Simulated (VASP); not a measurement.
Level of theory: LDA (Ceperley-Alder, Perdew-Zunger), VASP's LDA PAW potentials (set 64) (plane waves; VASP).

The input files of a VASP run:

### KPOINTS
```
Automatic mesh
0
Gamma
9 9 9
0 0 0
```

INCAR:
```
SYSTEM = ZnSe
PREC = Accurate
ENCUT = 500
EDIFF = 1E-6
NELM = 100
ALGO = Normal
LREAL = .FALSE.
LASPH = .TRUE.
ISMEAR = 0
SIGMA = 0.05
LMAXMIX = 4
LWAVE = .FALSE.
LCHARG = .FALSE.
IBRION = 2
ISIF = 3
NSW = 40
EDIFFG = -0.02
PSTRESS = 200
```

**POSCAR**
```
ZnSe
1
    0.0000000000     2.6893194760     2.6893194760
    2.6893194760     0.0000000000     2.6893194760
    2.6893194760     2.6893194760     0.0000000000
Zn Se
1 1
Direct
  0.0000000000   0.0000000000   0.0000000000
  0.2500000000   0.2500000000   0.2500000000
```

POTCAR, in this order: Zn Se (LDA.64 set). Program: vasp_std.

Question: What will the output report for the number of irreducible k-points (NKPTS), largest plane-wave count, number of space-group operations, FFT grid (NGX, NGY, NGZ)?

Answer: 
number of irreducible k-points (NKPTS): 35
largest plane-wave count: 1002
number of space-group operations: 24
FFT grid (NGX, NGY, NGZ): 28 × 28 × 28

The compound is ZnSe in the zinc blende structure. This run relaxes it under an external pressure of 20 GPa. Symmetry was kept, so distortions that lower it aren't found.
